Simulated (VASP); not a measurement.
## LiSi2S4: single point with PBE

Crystal: LiSi2S4.

```
Li Si S
1.0
     6.87125    0.00000    0.00000
     0.00000    6.87125    0.00000
     0.00000    0.00000    2.50539
Li Si S
1 2 4
Cartesian
  3.4356 3.4356 1.2527
  0.0000 3.4356 0.0000
  3.4356 0.0000 0.0000
  5.1072 5.1072 0.0000
  1.7641 1.7641 0.0000
  1.7641 5.1072 0.0000
  5.1072 1.7641 0.0000
```

The cell was built by a generator and needn't be a form met in nature.

```json
{
  "Program": "VASP 6.6.1",
  "Task": "single point",
  "Functional": "PBE",
  "Potentials or basis": "VASP PAW PBE potentials, release 64 (Li_sv, Si, S)",
  "Cutoff": "520 eV",
  "k mesh": "6 × 6 × 16",
  "Occupations": "gaussian, width 0.1 eV",
  "Spin": "no spin polarisation",
  "Dipole correction": "no",
  "Further INCAR settings": "ALGO = Fast; EDIFF = 1e-07; NBANDS = 26"
}
```

The band gap on the k mesh is none (metal or under the smearing width).

Levels at points of the mesh, in eV from the Fermi level:
| k point | band 14 | band 15 | band 16 | band 17 | band 18 | band 19 | band 20 | band 21 | band 22 | band 23 |
| --- | --- | --- | --- | --- | --- | --- | --- | --- | --- | --- |
| (0.00, 0.00, 0.00) | -1.57 | 0.07 | 0.29 | 0.29 | 3.55 | 3.69 | 3.87 | 3.99 | 3.99 | 4.29 |
| (0.50, 0.00, 0.00) | -2.63 | -2.15 | 3.36 | 3.37 | 3.52 | 3.71 | 3.81 | 4.10 | 4.17 | 4.20 |
| (0.50, 0.50, 0.00) | -1.33 | -1.33 | 0.61 | 1.33 | 3.88 | 3.91 | 3.91 | 4.06 | 6.20 | 6.61 |
| (0.00, 0.00, 0.50) | -2.97 | -1.70 | -1.63 | -1.14 | -0.32 | -0.32 | 0.66 | 2.74 | 2.74 | 3.91 |
| (0.50, 0.00, 0.50) | -2.82 | -2.64 | -2.21 | -1.71 | -0.08 | 0.18 | 0.65 | 1.19 | 3.99 | 4.08 |
| (0.50, 0.50, 0.50) | -2.64 | -2.64 | -1.79 | -1.10 | -1.10 | -0.81 | 2.55 | 2.55 | 3.00 | 3.59 |

Wall time 4.8 min on 1 thread of Intel(R) Xeon(R) Platinum 8488C (Sapphire Rapids), on a shared host, peak memory 0.37 GiB.
